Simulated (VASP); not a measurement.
# Nb (I4/mmm) in VASP: notebook

The runs below take Nb through single point, with PBEsol.

All numbers are computed with VASP 6.6.1; they aren't measurements. Logs are shortened: lines on timing, memory, paths and dates and some standing lists are left out, and cuts for length are marked.

**1. The cell of the first run**

It takes space group I4/mmm (No. 139, tetragonal). Conventional cell: a = 3.250 Å, b = 3.250 Å, c = 3.338 Å, α = 90.00°, β = 90.00°, γ = 90.00°. Within 3.7 Å of Nb (site symmetry 4/mmm) lie 14 Nb at 2.84 to 3.34 Å.

**2. Single point, PBEsol**

INCAR reads:

```
PREC = Accurate ; ENCUT = 520
EDIFF = 1E-7 ; ISMEAR = -1
SIGMA = 0.05 ; LREAL = False
LASPH = True ; NELM = 60
ALGO = Normal ; ISIF = 2
LWAVE = False ; LCHARG = True
GGA = PS ; LELF = True
LVHAR = True ; NBANDS = 20
```

KPOINTS reads:

```
regular mesh
0
Gamma
  13 13 13
```

POSCAR reads:

```
Nb
1.0
    3.2497950960      0.0000000000      0.0000000000
    0.0000000000      3.2497950960      0.0000000000
    0.0000000000      0.0000000000      3.3380367000
Nb
2
Direct
    0.0000000000      0.0000000000      0.0000000000
    0.5000000000      0.5000000000      0.5000000000
```

Potentials or basis: VASP PAW PBE potentials, release 64 (Nb_sv).

Run with:

```bash
cat potpaw_PBE.64/Nb_sv/POTCAR > POTCAR
mpirun -np 1 vasp_std > vasp.out
```

OUTCAR:

```text
PREC = Accurate
   ENCUT = 520
   EDIFF = 1E-7
   ISMEAR = -1
   LREAL = False
   LASPH = True
   NELM = 60
   ISIF = 2
   GGA = PS

 ion  position               nearest neighbor table
   1  0.000  0.000  0.000-   2 2.84   2 2.84   2 2.84   2 2.84   2 2.84   2 2.84   2 2.84   2 2.84

   2  0.500  0.500  0.500-   1 2.84   1 2.84   1 2.84   1 2.84   1 2.84   1 2.84   1 2.84   1 2.84

  LATTYP: Found a simple tetragonal cell.
 ALAT       =     3.2497950960
 C/A-ratio  =     1.0271529747

  Lattice vectors:

 A1 = (   3.2497950960,   0.0000000000,   0.0000000000)
 A2 = (   0.0000000000,   3.2497950960,   0.0000000000)
 A3 = (   0.0000000000,   0.0000000000,   3.3380367000)

Analysis of symmetry for initial positions (statically):
=====================================================================
 Subroutine PRICEL returns following result:

  LATTYP: Found a body centered tetragonal cell.
 ALAT       =     3.2497950960
 C/A-ratio  =     1.0271529747

  Lattice vectors:

 A1 = (  -1.6248975480,  -1.6248975480,  -1.6690183500)
 A2 = (   1.6248975480,   1.6248975480,  -1.6690183500)
 A3 = (   1.6248975480,  -1.6248975480,   1.6690183500)

   2 primitive cells build up your supercell.

 Routine SETGRP: Setting up the symmetry group for a
 simple tetragonal supercell.

 Subroutine GETGRP returns: Found 16 space group operations
 (whereof 16 operations were pure point group operations)
 out of a pool of 16 trial point group operations.

The static configuration has the point symmetry D_4h.

Analysis of symmetry for dynamics (positions and initial velocities):
=====================================================================
 Subroutine PRICEL returns following result:

  LATTYP: Found a body centered tetragonal cell.
 ALAT       =     3.2497950960
 C/A-ratio  =     1.0271529747

  Lattice vectors:

 A1 = (  -1.6248975480,  -1.6248975480,  -1.6690183500)
 A2 = (   1.6248975480,   1.6248975480,  -1.6690183500)
 A3 = (   1.6248975480,  -1.6248975480,   1.6690183500)

   2 primitive cells build up your supercell.

 Routine SETGRP: Setting up the symmetry group for a
 simple tetragonal supercell.

 Subroutine GETGRP returns: Found 16 space group operations
 (whereof 16 operations were pure point group operations)
 out of a pool of 16 trial point group operations.

The dynamic configuration has the point symmetry D_4h.

 Subroutine INISYM returns: Found 16 space group operations
 (whereof 16 operations are pure point group operations),
 and found     2 'primitive' translations

----------------------------------------------------------------------------------------

                                     Primitive cell

  volume of cell :      17.6268

  direct lattice vectors                    reciprocal lattice vectors
    -1.624897548 -1.624897548 -1.669018350     0.000000000 -0.307711708 -0.299577293
     1.624897548  1.624897548 -1.669018350     0.307711708  0.000000000 -0.299577293
     1.624897548 -1.624897548  1.669018350     0.307711708 -0.307711708  0.000000000

  length of vectors
     2.840106747  2.840106747  2.840106747     0.429456692  0.429456692  0.435170071

  position of ions in fractional coordinates (direct lattice)
     0.000000000  0.000000000  0.000000000

  ion indices of the primitive-cell ions
   primitive index   ion index
                 1           1

----------------------------------------------------------------------------------------

 KPOINTS: regular mesh

Automatic generation of k-mesh.
 Grid dimensions read from file:
 generate k-points for:   13   13   13

 Generating k-lattice:

  Cartesian coordinates                     Fractional coordinates (reciprocal lattice)
     0.023670131  0.000000000  0.000000000     0.076923077  0.000000000  0.000000000
     0.000000000  0.023670131  0.000000000     0.000000000  0.076923077  0.000000000
     0.000000000  0.000000000  0.023044407     0.000000000  0.000000000  0.076923077

  Length of vectors
     0.023670131  0.023670131  0.023044407

  Shift w.r.t. Gamma in fractional coordinates (k-lattice)
     0.000000000  0.000000000  0.000000000

 Subroutine IBZKPT returns following result:
 ===========================================

 Found    196 irreducible k-points:

 Following reciprocal coordinates:
            Coordinates               Weight
  0.000000  0.000000  0.000000      1.000000
  0.076923  0.000000  0.000000      4.000000
  0.153846  0.000000  0.000000      4.000000
  0.230769  0.000000  0.000000      4.000000
  0.307692  0.000000  0.000000      4.000000
  0.384615  0.000000  0.000000      4.000000
[... 16 lines left out ...]
  0.307692  0.307692  0.000000      4.000000
  0.384615  0.307692  0.000000      8.000000
 [... further k-points ...]
   k-points           NKPTS =    196   k-points in BZ     NKDIM =    196   number of bands    NBANDS=     20
   number of dos      NEDOS =    301   number of ions     NIONS =      2
   total plane-waves  NPLWV =  16128
   dimension x,y,z NGX =    24 NGY =   24 NGZ =   28
   dimension x,y,z NGXF=    48 NGYF=   48 NGZF=   56
   ions per type =               2
   NGX,Y,Z   is equivalent  to a cutoff of  12.28, 12.28, 13.94 a.u.
   NGXF,Y,Z  is equivalent  to a cutoff of  24.55, 24.55, 27.89 a.u.
 SYSTEM =  unknown system
   PREC   = accura    normal or accurate (medium, high low for compatibility)
   ISTART =      0    job   : 0-new  1-cont  2-samecut
   ICHARG =      2    charge: 1-file 2-atom 10-const
   ISPIN  =      1    spin polarized calculation?
   LNONCOLLINEAR =      F non collinear calculations
   LSORBIT =      F    spin-orbit coupling
   LASPH  =      T    aspherical Exc in radial PAW
   ENCUT  =  520.0 eV  38.22 Ry    6.18 a.u.   6.04  6.04  6.21*2*pi/ulx,y,z
   NELM   =     60;   NELMIN=  2; NELMDL= -5     # of ELM steps
   EDIFF  = 0.1E-06   stopping-criterion for ELM
   LREAL  =      F    real-space projection
   EDIFFG = 0.1E-05   stopping-criterion for IOM
   NSW    =      0    number of steps for IOM
   IBRION =     -1    ionic relax: 0-MD 1-quasi-New 2-CG
   NFREE  =      0    steps in history (QN), initial steepest desc. (CG)
   ISIF   =      2    stress and relaxation
   ISYM   =      2    0-nonsym 1-usesym 2-fastsym
   POTIM  = 0.5000    time-step for ionic-motion
   TEBEG  =    0.0;   TEEND  =   0.0 temperature during run
   PSTRESS=    0.0 pullay stress
   NELECT =      26.0000    total number of electrons
   NUPDOWN=      -1.0000    fix difference up-down
   EMIN   =  10.00;   EMAX   =-10.00  energy-range for DOS
   EFERMI =   0.00;   METHOD = LEGACY
   ISMEAR =    -1;   SIGMA  =   0.05  broadening in eV -4-tet -1-fermi 0-gaus
   EFERMI_NEDOS =   21; number of points for ismear=-14 and -15
   IALGO  =     38    algorithm
   IMIX   =      4    mixing-type and parameters
     AMIX     =   0.40;   BMIX     =  1.00
     AMIX_MAG =   1.60;   BMIX_MAG =  1.00
  volume/ion in A,a.u.               =      17.63       118.95
  Fermi-wavevector in a.u.,A,eV,Ry     =   1.479102  2.795098 29.766065  2.187744
  Thomas-Fermi vector in A             =   2.593302
   LORBIT       =      0    0 simple, 1 ext, 2 COOP (PROOUT), +10 PAW based schemes
   GGA     = PS    functional components
   LHFCALC =     F    Hartree Fock is set to
   AEXX    =    0.0000 exact exchange contribution
   IVDW    =     0    specifies the selected vdW correction
   LEPSILON=     F    determine dielectric tensor
   LRPA    =     F    only Hartree local field effects (RPA)
 non-spin polarized calculation
  energy-cutoff  :      520.00
  volume of cell :       35.25
 maximum number of plane-waves:       965
   NGX = 13   NGY = 13   NGZ = 13

 number of electron      25.9999996 magnetization

 Free energy of the ion-electron system (eV)
  ---------------------------------------------------
  ext. energy  EPLUGINS =         0.00000000
  ---------------------------------------------------
  free energy    TOTEN  =       -21.91255295 eV

  energy without entropy =      -21.89003817  energy(sigma->0) =      -21.90129556

 E-fermi :  11.3436     XC(G=0): -12.7416

 val. band max:       11.3425692921   @ k =   0.0769   0.0769   0.3077
 cond. band min:      11.3519440059   @ k =   0.1538   0.1538   0.3077
 fundamental gap:      0.0093747138
 Fermi energy:        11.3436400380

 k-point     1 :       0.0000    0.0000    0.0000
  band No.  band energies     occupation
      1     -42.8939      2.00000
      2     -42.4365      2.00000
      3     -19.2097      2.00000
      4     -19.1318      2.00000
      5     -19.1318      2.00000
      6     -18.1617      2.00000
[... 12 lines left out ...]
     19      17.1730      0.00000
     20      20.1633      0.00000

 k-point     2 :       0.0769    0.0000    0.0000
  band No.  band energies     occupation
      1     -42.8861      2.00000
      2     -42.4419      2.00000
      3     -19.1940      2.00000
      4     -19.1356      2.00000
      5     -19.1171      2.00000
      6     -18.1942      2.00000
[... 12 lines left out ...]
     19      17.0488      0.00000
     20      20.4600      0.00000

 k-point     3 :       0.1538    0.0000    0.0000
  band No.  band energies     occupation
      1     -42.8634      2.00000
      2     -42.4580      2.00000
      3     -19.1479      2.00000
      4     -19.1437      2.00000
      5     -19.0740      2.00000
      6     -18.2890      2.00000
[... 12 lines left out ...]
     19      16.6980      0.00000
     20      19.6341      0.00000

 k-point     4 :       0.2308    0.0000    0.0000
  band No.  band energies     occupation
      1     -42.8276      2.00000
      2     -42.4845      2.00000
      3     -19.1472      2.00000
      4     -19.0742      2.00000
      5     -19.0051      2.00000
      6     -18.4290      2.00000
[... 12 lines left out ...]
     19      16.1754      0.00000
     20      18.6252      0.00000

 k-point     5 :       0.3077    0.0000    0.0000
  band No.  band energies     occupation
      1     -42.7815      2.00000
      2     -42.5208      2.00000
      3     -19.1340      2.00000
      4     -18.9775      2.00000
      5     -18.9148      2.00000
      6     -18.5924      2.00000
[... 12 lines left out ...]
     19      15.5930      0.00000
     20      17.6780      0.00000

 k-point     6 :       0.3846    0.0000    0.0000
  band No.  band energies     occupation
      1     -42.7285      2.00000
      2     -42.5656      2.00000
      3     -19.0930      2.00000
      4     -18.8637      2.00000
      5     -18.8088      2.00000
      6     -18.7566      2.00000
[... 12 lines left out ...]
     19      15.9698      0.00000
     20      16.9627      0.00000

 k-point     7 :       0.4615    0.0000    0.0000
  band No.  band energies     occupation
      1     -42.6724      2.00000
      2     -42.6171      2.00000
      3     -19.0162      2.00000
      4     -18.9022      2.00000
      5     -18.7396      2.00000
      6     -18.6935      2.00000
[... 12 lines left out ...]
     19      16.2681      0.00000
     20      16.5358      0.00000
[... 277 lines left out ...]
 k-point    20 :       0.3077    0.2308    0.0000
  band No.  band energies     occupation
      1     -42.7384      2.00000
      2     -42.5428      2.00000
      3     -19.3949      2.00000
      4     -19.0045      2.00000
      5     -18.8914      2.00000
      6     -18.6255      2.00000
[... 12 lines left out ...]
     19      17.4150      0.00000
     20      19.1614      0.00000

 k-point    21 :       0.3846    0.2308    0.0000
  band No.  band energies     occupation
      1     -42.6972      2.00000
      2     -42.5750      2.00000
      3     -19.4021      2.00000
      4     -19.1602      2.00000
      5     -18.8033      2.00000
      6     -18.5235      2.00000
[... 12 lines left out ...]
     19      17.0068      0.00000
     20      17.9985      0.00000

 k-point    22 :       0.4615    0.2308    0.0000
  band No.  band energies     occupation
      1     -42.6543      2.00000
      2     -42.6128      2.00000
      3     -19.3659      2.00000
      4     -19.2840      2.00000
      5     -18.7087      2.00000
      6     -18.6135      2.00000
[... 12 lines left out ...]
     19      16.4221      0.00000
     20      16.9336      0.00000

 k-point    23 :       0.3077    0.3077    0.0000
  band No.  band energies     occupation
      1     -42.7092      2.00000
      2     -42.5606      2.00000
      3     -19.4661      2.00000
      4     -19.1732      2.00000
      5     -18.8313      2.00000
      6     -18.5136      2.00000
[... 12 lines left out ...]
     19      17.7090      0.00000
     20      18.9551      0.00000

 k-point    24 :       0.3846    0.3077    0.0000
  band No.  band energies     occupation
      1     -42.6766      2.00000
      2     -42.5837      2.00000
      3     -19.4996      2.00000
      4     -19.3183      2.00000
      5     -18.7622      2.00000
      6     -18.5495      2.00000
[... 12 lines left out ...]
     19      17.6136      0.00000
     20      18.0316      0.00000

 [... further k-points ...]
[... 5 lines left out ...]
  --------------------------------------------------------------------------------------
  -------------------------------------------------------------------------------------
  Total       -0.0665446     -0.0665446     -0.8192911      0.0000000      0.0000000      0.0000000
  in kB       -3.0242674     -3.0242674    -37.2345204      0.0000000      0.0000000      0.0000000
  external PRESSURE =     -14.4276850 kB  Pullay stress =       0.0000000 kB

 VOLUME and BASIS-vectors are now :
 -----------------------------------------------------------------------------
  energy-cutoff  :      520.00
  volume of cell :       35.25
      direct lattice vectors                 reciprocal lattice vectors
     3.249795096  0.000000000  0.000000000     0.307711708  0.000000000  0.000000000
     0.000000000  3.249795096  0.000000000     0.000000000  0.307711708  0.000000000
     0.000000000  0.000000000  3.338036700     0.000000000  0.000000000  0.299577293

 POSITION                                       TOTAL-FORCE (eV/Angst)
 -----------------------------------------------------------------------------------
      0.00000      0.00000      0.00000        -0.000000     -0.000000      0.000000
      1.62490      1.62490      1.66902         0.000000      0.000000     -0.000000
 -----------------------------------------------------------------------------------
    total drift:                                0.000000      0.000000     -0.000000

  FREE ENERGIE OF THE ION-ELECTRON SYSTEM (eV)
  ---------------------------------------------------
  free  energy   TOTEN  =       -21.9125529505 eV

  energy  without entropy=      -21.8900381720  energy(sigma->0) =      -21.90129556
```

Wall time 80 s (1 thread of AMD EPYC 7R43 (Zen 3), shared host); peak memory 0.19 GiB.

What came out:

* Free energy: -21.9126 eV
* Pressure: -1.4 GPa
* Band gap on the k mesh: zero (band 13 reaches 13.50 eV, above the bottom of band 14 at 10.31 eV)

Stress tensor (GPa, compression positive):
```
-0.30  0.00  0.00
 0.00 -0.30  0.00
 0.00  0.00 -3.72
```

Caveat: the PAW data sets were made with another functional, which shifts forces and pressure a little.

**3. Single point, PBEsol**

This run uses another cell than the first one, of 17.57 Å³/atom, 0.997 times its volume.

INCAR reads:

```
SYSTEM = Nb
  ALGO = Normal
  EDIFF = 1E-6
  ENCUT = 520
  GGA = PS
  ISIF = 2
  ISMEAR = -1
  LASPH = .True.
  LCHARG = .False.
  LREAL = .False.
  LWAVE = .False.
  NBANDS = 20
  NELM = 60
  PREC = Accurate
  SIGMA = 0.05
```

KPOINTS reads:

```
k-points
0
Gamma
  13 13 13
  0 0 0
```

POSCAR reads:

```
Nb
1.0
    3.2606002696      0.0000000000      0.0000000000
    0.0000000000      3.2606002696      0.0000000000
    0.0000000000      0.0000000000      3.3053108500
Nb
2
Direct
    0.0000000000      0.0000000000      0.0000000000
    0.5000000000      0.5000000000      0.5000000000
```

Potentials or basis: VASP PAW PBE potentials, release 64 (Nb_sv).

Run with:

```bash
cat potpaw_PBE.64/Nb_sv/POTCAR > POTCAR
mpirun -np 1 vasp_std > vasp.out
```

OUTCAR:

```text
SYSTEM = Nb
   EDIFF = 1E-6
   ENCUT = 520
   GGA = PS
   ISIF = 2
   ISMEAR = -1
   LASPH = .True.
   LREAL = .False.
   NELM = 60
   PREC = Accurate

 ion  position               nearest neighbor table
   1  0.000  0.000  0.000-   2 2.84   2 2.84   2 2.84   2 2.84   2 2.84   2 2.84   2 2.84   2 2.84

   2  0.500  0.500  0.500-   1 2.84   1 2.84   1 2.84   1 2.84   1 2.84   1 2.84   1 2.84   1 2.84

  LATTYP: Found a simple tetragonal cell.
 ALAT       =     3.2606002696
 C/A-ratio  =     1.0137123771

  Lattice vectors:

[... 209 lines left out ...]
      4     -19.0989      2.00000
      5     -19.0989      2.00000
      6     -18.1055      2.00000
[... 541 lines left out ...]
     19      17.6672      0.00000
     20      18.0101      0.00000

 [... further k-points ...]
[... 5 lines left out ...]
  --------------------------------------------------------------------------------------
  -------------------------------------------------------------------------------------
  Total       -0.0632226     -0.0632226     -0.4497155      0.0000000      0.0000000      0.0000000
  in kB       -2.8825431     -2.8825431    -20.5041129      0.0000000      0.0000000      0.0000000
  external PRESSURE =      -8.7563997 kB  Pullay stress =       0.0000000 kB

 VOLUME and BASIS-vectors are now :
 -----------------------------------------------------------------------------
  energy-cutoff  :      520.00
  volume of cell :       35.14
      direct lattice vectors                 reciprocal lattice vectors
     3.260600270  0.000000000  0.000000000     0.306691995  0.000000000  0.000000000
     0.000000000  3.260600270  0.000000000     0.000000000  0.306691995  0.000000000
     0.000000000  0.000000000  3.305310850     0.000000000  0.000000000  0.302543405

 POSITION                                       TOTAL-FORCE (eV/Angst)
 -----------------------------------------------------------------------------------
      0.00000      0.00000      0.00000         0.000000     -0.000000     -0.000000
      1.63030      1.63030      1.65266        -0.000000      0.000000      0.000000
 -----------------------------------------------------------------------------------
    total drift:                                0.000000      0.000000     -0.000000

  FREE ENERGIE OF THE ION-ELECTRON SYSTEM (eV)
  ---------------------------------------------------
  free  energy   TOTEN  =       -21.9182280033 eV

  energy  without entropy=      -21.8960910267  energy(sigma->0) =      -21.90715952
```

stdout:

```text
POSCAR found type information on POSCAR Nb
 POSCAR found :  1 types and       2 ions
 scaLAPACK will be used
 -----------------------------------------------------------------------------
|                                                                             |
|                                                                             |
|     You enforced a specific xc type in the INCAR file but a different       |
|     I HOPE YOU KNOW WHAT YOU ARE DOING!                                     |
|                                                                             |
 -----------------------------------------------------------------------------

 LDA part: xc-table for (Slater+PW92), standard interpolation
 POSCAR, INCAR and KPOINTS ok, starting setup
 FFT: planning ... GRIDC
 FFT: planning ... GRID_SOFT
 FFT: planning ... GRID
 WAVECAR not read
 entering main loop
```

Wall time 73 s (1 thread of AMD EPYC 7R43 (Zen 3), shared host); peak memory 0.19 GiB.

Results:

```yaml
Free_energy: -21.9182 eV
Pressure: -0.9 GPa
Band_gap_on_the_k_mesh: zero (band 13 reaches 13.49 eV, above the bottom of band 14 at 10.33 eV)
```

Stress tensor (GPa, compression positive):
```
-0.29  0.00  0.00
 0.00 -0.29  0.00
 0.00  0.00 -2.05
```

Levels at points of the mesh, in eV from the Fermi level:
```
           k point  band 10  band 11  band 12  band 13  band 14  band 15  band 16  band 17
(0.00, 0.00, 0.00)    -3.90    -3.86     0.31     0.31     0.47     3.25     3.46     5.78
```

Caveat: the PAW data sets were made with another functional, which shifts forces and pressure a little.

[end of part 1 of 2]
